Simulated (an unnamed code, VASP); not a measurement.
# Pt (Pt wire along [100], 25 atoms a period) in two plane-wave programs

Aim: how closely do two programs agree when they are given the same cell, functional and k mesh? The structure shown is the end of the unnamed-code relaxation below.

Method: plane waves, with VASP 6.6.1 beside it; PBE, in the unnamed code.

## Step 1: Set-up

The cell holds 25 atoms: 25 Pt. Cell: a = 14.740 Å, b = 14.740 Å, c = 2.679 Å, α = 90.0°, β = 90.0°, γ = 90.0°. Vacuum lies along a and b. The structure's axis is c.

## Step 2: unnamed code: relaxation, PBE

The unnamed code runs on its PAW soft_1 files.

This run makes the geometry at which the two programs are then compared.

input.yaml

```yaml
crystal:
  lattice:
    - [14.74, 0.0, 0.0]
    - [0.0, 14.74, 0.0]
    - [0.0, 0.0, 3.97]
  atoms:
    - { symbol: Pt, position: [0.230664858, 0.230664858, 0.0] }
    - { symbol: Pt, position: [0.230664858, 0.5, 0.0] }
    - { symbol: Pt, position: [0.230664858, 0.769335142, 0.0] }
    - { symbol: Pt, position: [0.365332429, 0.365332429, 0.0] }
    - { symbol: Pt, position: [0.365332429, 0.634667571, 0.0] }
    - { symbol: Pt, position: [0.5, 0.230664858, 0.0] }
    - { symbol: Pt, position: [0.5, 0.5, 0.0] }
    - { symbol: Pt, position: [0.5, 0.769335142, 0.0] }
    - { symbol: Pt, position: [0.634667571, 0.365332429, 0.0] }
    - { symbol: Pt, position: [0.634667571, 0.634667571, 0.0] }
    - { symbol: Pt, position: [0.769335142, 0.230664858, 0.0] }
    - { symbol: Pt, position: [0.769335142, 0.5, 0.0] }
    - { symbol: Pt, position: [0.769335142, 0.769335142, 0.0] }
    - { symbol: Pt, position: [0.230664858, 0.365332429, 0.5] }
    - { symbol: Pt, position: [0.230664858, 0.634667571, 0.5] }
    - { symbol: Pt, position: [0.365332429, 0.230664858, 0.5] }
    - { symbol: Pt, position: [0.365332429, 0.5, 0.5] }
    - { symbol: Pt, position: [0.365332429, 0.769335142, 0.5] }
    - { symbol: Pt, position: [0.5, 0.365332429, 0.5] }
    - { symbol: Pt, position: [0.5, 0.634667571, 0.5] }
    - { symbol: Pt, position: [0.634667571, 0.230664858, 0.5] }
    - { symbol: Pt, position: [0.634667571, 0.5, 0.5] }
    - { symbol: Pt, position: [0.634667571, 0.769335142, 0.5] }
    - { symbol: Pt, position: [0.769335142, 0.365332429, 0.5] }
    - { symbol: Pt, position: [0.769335142, 0.634667571, 0.5] }
kpoints:
  mp_grid: { grid: [1, 1, 21] }
scf:
  occupations: { method: fermi_dirac, width: 0.05 }
hamiltonian:
  xc: pbe
  pseudopotentials: { kind: paw, paw: { folder: soft_1 } }
relax:
  cell: { fix: [a, b, alpha, beta, gamma] }
  max_steps: 45
  f_tol: 0.03
```

Command:

```
> dft run input.yaml --threads 16 --pin off --max-ram 61440MiB --backend cuda --events-out ev --progress --plain --runs-dir out --max-vram 78GiB
```

Numbers of over 12 decimals in the logs are rounded to 6 here.

The program printed:

```text
Engine: dft, aarch64-unknown-linux-gnu
Pseudopotentials: kind: paw
Pseudopotential: Pt, paw, valence charge 18, recommended cutoff 420 eV (normal), soft_1/Pt.paw
Functional definition: PBE
  parameter kappa = 0.804
  parameter beta = 0.066725
  exchange = pbe_x(kappa = kappa, mu = beta*pi^2/3)
  correlation = pbe_c(beta = beta)
[...]
Crystal: 25 atoms, lattice volume = 862.552 Å³
Basis set: ecut = 420 eV, 16921 PW (Γ), exchange–correlation on 200×200×54 points (8 copies of the dense FFT grid, shifted against one another)
Bands: 270, of which v1, the nominal top of the filled ones, is band 225 counted from 1 (224 counted from 0)
Symmetry: 16 space group operations
Space group: P4/mmm (ITA 123), of the structure as read, at distance tolerance 9.5e-5 Å
k-points: 11 of 21
Non-local potential: Pt, projectors of the file, l = 0: 3, l = 1: 2, l = 2: 2, l = 3: 1
PAW form: soft (Blöchl's): semilocal exchange-correlation on the pseudo side does not see the compensation charge
PAW one-centre angular grid: Pt, 590 points (default); XC on 64 Gauss nodes
Initial density: superposition of atomic densities (neutral atoms: chi_scale 0, normalization atom)
Initial wavefunctions: pseudopotential atomic-orbital guess
[...]
Functional: x = pbe(κ = 0.804, μ = 0.219515), c = pbe(β = 0.066725)
SCF iter   1: F=—  HF=-313107.412257 eV  |F-HF|=—  |Δ(HF+E_count)|=         —  Δρ=6.08e-2  dr2=5.56e1  ethr=3.10e-3  ⟨swp⟩=6.0  Hψ=10171  notcnv=0  defer=169
preconditioner: auto → LDOS  [metal: Δε(μ)=0.008 eV  Ē_g=6.223 eV  σ=0.050 eV  W_gap=0.04  n_scr=222 (ndim 8)  ℏωp=20.0 eV  f_vac=0.439  D(μ)=39.83/eV (n_scr^D=346)  β→1.0]
SCF iter   2: F=—  HF=-313106.745808 eV  |F-HF|=—  |Δ(HF+E_count)|=   6.66e-1  Δρ=4.87e-2  dr2=2.93e1  ethr=3.10e-3  ⟨swp⟩=3.0  Hψ=7629  notcnv=0  defer=276
[...]
SCF iter  13: F=-313098.869818 eV  HF=-313098.869818 eV  |F-HF|=2.07e-8  |Δ(HF+E_count)|=   5.65e-9  Δρ=1.29e-6  dr2=2.38e-8  ethr=2.22e-11  ⟨swp⟩=4.0  Hψ=8581  notcnv=0
SCF 1 converged in 13 iterations: F = -313098.869818 eV  dr2 = 2.38e-8
  greatest PAW one-centre occupation: 1.000 electrons in one spin orbital (limit 2), on the Pt atom at site 6 (counted from 0), in its partial waves of l = 0
relax step   1: F+E_penalty+E_count = -313098.86981784 eV  Δ(F+E_penalty+E_count) = +0.000e0 eV  max|allowed force component| = 1.100e0 eV/Å  Δτ_max = 0.0000 Å  P = -5.490 GPa  Ω = 862.552 Å³  fix = [a, b, alpha, beta, gamma]  reactions: a -4.285, b -4.285 GPa  (13 SCF iters, dr2 threshold 1.00e-7 eV, accepted)
[...]
relax step   2: F+E_penalty+E_count = -313100.32222774 eV  Δ(F+E_penalty+E_count) = -1.452e0 eV  max|allowed force component| = 5.480e-1 eV/Å  Δτ_max = 0.1567 Å  P = +1.722 GPa  Ω = 820.874 Å³  energy of the carried Pulay correction = +8.483e-3 eV  fix = [a, b, alpha, beta, gamma]  reactions: a +2.243, b +2.243 GPa  (10 SCF iters, dr2 threshold 2.50e-6 eV, accepted)
[...]
relax step   3: F+E_penalty+E_count = -313100.64291809 eV  Δ(F+E_penalty+E_count) = -3.207e-1 eV  max|allowed force component| = 1.144e-1 eV/Å  Δτ_max = 0.0819 Å  P = -0.049 GPa  Ω = 809.591 Å³  energy of the carried Pulay correction = +1.085e-2 eV  fix = [a, b, alpha, beta, gamma]  reactions: a +0.345, b +0.345 GPa  (9 SCF iters, dr2 threshold 2.50e-6 eV, accepted)
[...]
relax step   4: F+E_penalty+E_count = -313100.79154932 eV  Δ(F+E_penalty+E_count) = -1.486e-1 eV  max|allowed force component| = 1.793e-1 eV/Å  Δτ_max = 0.1295 Å  P = -0.707 GPa  Ω = 781.658 Å³  energy of the carried Pulay correction = +1.686e-2 eV  fix = [a, b, alpha, beta, gamma]  reactions: a -0.462, b -0.462 GPa  (9 SCF iters, dr2 threshold 1.75e-6 eV, accepted)
[...]
relax step   7: F+E_penalty+E_count = -313102.22611586 eV  Δ(F+E_penalty+E_count) = -9.638e-1 eV  max|allowed force component| = 5.874e-1 eV/Å  Δτ_max = 0.1902 Å  P = +1.340 GPa  Ω = 675.195 Å³  energy of the carried Pulay correction = +4.176e-2 eV  fix = [a, b, alpha, beta, gamma]  reactions: a +3.090, b +3.090 GPa  (8 SCF iters, dr2 threshold 2.50e-6 eV, accepted)
[...]
relax step  10: F+E_penalty+E_count = -313106.84457637 eV  Δ(F+E_penalty+E_count) = -9.631e-1 eV  max|allowed force component| = 3.255e-1 eV/Å  Δτ_max = 0.1948 Å  P = +2.216 GPa  Ω = 577.554 Å³  energy of the carried Pulay correction = +6.785e-2 eV  fix = [a, b, alpha, beta, gamma]  reactions: a +1.317, b +1.317 GPa  (9 SCF iters, dr2 threshold 2.50e-6 eV, accepted)
[...]
relax step  13: F+E_penalty+E_count = -313107.00347163 eV  Δ(F+E_penalty+E_count) = -8.519e-4 eV  max|allowed force component| = 8.508e-3 eV/Å  Δτ_max = 0.0098 Å  P = -0.639 GPa  Ω = 582.009 Å³  energy of the carried Pulay correction = +6.658e-2 eV  fix = [a, b, alpha, beta, gamma]  reactions: a -0.957, b -0.957 GPa  (9 SCF iters, dr2 threshold 4.87e-8 eV, accepted)
[...]
SCF converged after 9 iterations
[...]
k-point 10: bands = ["-85.4662", "-85.4601", "-85.4601", "-85.4601", "-85.4599", "-85.3807", "-85.3807", "-85.3807", "-85.3807", "-85.0689", "-85.0689", "-85.0689", "-85.0689", "-85.0679", "-85.0679", "-85.0679", "-85.0678", "-85.0669", "-85.0668", "-85.0668", "-85.0668", "-84.7317", "-84.7317", "-84.7317", "-84.7317", "-39.9803", "-39.9464", "-39.9464", "-39.9334", "-39.9314", "-39.9050", "-39.8753", "-39.8753", " [...]
--- Relaxed structure (13 steps of the walk, 13 accepted, 1 SCFs on fresh bases) ---
  F+E_penalty+E_count = -313106.96562642 eV   max|allowed force component| = 8.170e-3 eV/Å   (the final SCF, on the basis selected at the relaxed cell)
  cell:  # Å, volume = 582.0087 Å³
    - [14.74, 0.0, 0.0]
    - [0.0, 14.74, 0.0]
    - [0.0, 0.0, 2.678764]
  atoms:
    - { symbol: Pt, position: [0.186387, 0.186387, 0.0] }
    - { symbol: Pt, position: [0.163163, 0.5, 0.0] }
    - { symbol: Pt, position: [0.186387, 0.813613, 0.0] }
    - { symbol: Pt, position: [0.338746, 0.338746, 0.0] }
    - { symbol: Pt, position: [0.338746, 0.661254, 0.0] }
    - { symbol: Pt, position: [0.5, 0.163163, 0.0] }
    - { symbol: Pt, position: [0.5, 0.5, 0.0] }
    - { symbol: Pt, position: [0.5, 0.836837, 0.0] }
    - { symbol: Pt, position: [0.661254, 0.338746, 0.0] }
    - { symbol: Pt, position: [0.661254, 0.661254, 0.0] }
    - { symbol: Pt, position: [0.813613, 0.186387, 0.0] }
    - { symbol: Pt, position: [0.836837, 0.5, 0.0] }
    - { symbol: Pt, position: [0.813613, 0.813613, 0.0] }
    - { symbol: Pt, position: [0.171146, 0.343502, 0.5] }
    - { symbol: Pt, position: [0.171146, 0.656498, 0.5] }
    - { symbol: Pt, position: [0.343502, 0.171146, 0.5] }
    - { symbol: Pt, position: [0.335004, 0.5, 0.5] }
    - { symbol: Pt, position: [0.343502, 0.828854, 0.5] }
    - { symbol: Pt, position: [0.5, 0.335004, 0.5] }
    - { symbol: Pt, position: [0.5, 0.664996, 0.5] }
    - { symbol: Pt, position: [0.656498, 0.171146, 0.5] }
    - { symbol: Pt, position: [0.664996, 0.5, 0.5] }
    - { symbol: Pt, position: [0.656498, 0.828854, 0.5] }
    - { symbol: Pt, position: [0.828854, 0.343502, 0.5] }
    - { symbol: Pt, position: [0.828854, 0.656498, 0.5] }
```

Elapsed: 14 s, on 1 × NVIDIA GB200 (shared by up to 2 runs) with 16 threads of Arm Neoverse V2, shared host; peak memory 1.4 GiB.

Reading the cycles: dr2 is the Hartree energy of the density residual (eV), the measure of convergence; HF is the Harris–Foulkes estimate of the energy, which meets the free energy F at convergence.

(Part 1 of 2 ends here.)

[Lines on the potential files, build, host, timing and source positions are cut from VASP's logs without a mark.]

[Logs are printed without paths, hosts, clocks, repeated set-up lines and the standing remarks that a program may print on its own settings, such as how far it seeks lower states.]

[Hosts, paths, dates, database ids (printed as entryN), source tags and the programs' standing remarks are cut or masked in the printed files.]

[VASP runs that did not converge can be left out without a line of their own.]
